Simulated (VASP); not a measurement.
Method: PBEsol GGA, VASP's PBE PAW potentials (set 64) (plane waves; VASP). For the first row: Settings: 520 eV cut-off, 8×8×8 Γ-centred mesh, Gaussian smearing of 0.050 eV, potentials Cd S.

```tsv
system	energy (eV/atom)
CdS (zinc blende)	-3.4068
Cd atom	-0.0207
S atom	-1.0080
```

Atoms are spin-polarised in a large box without symmetry, with the spin fixed by Hund's rule, and may not be in the lowest state of each functional; no zero-point energy is added.

Problem. What is the cohesive energy per atom of CdS?

Solution. The references average (1×(-0.0207) + 1×(-1.0080))/2 = -0.5143 eV, so the cohesive energy is -0.5143 − (-3.4068) = 2.892 eV/atom.
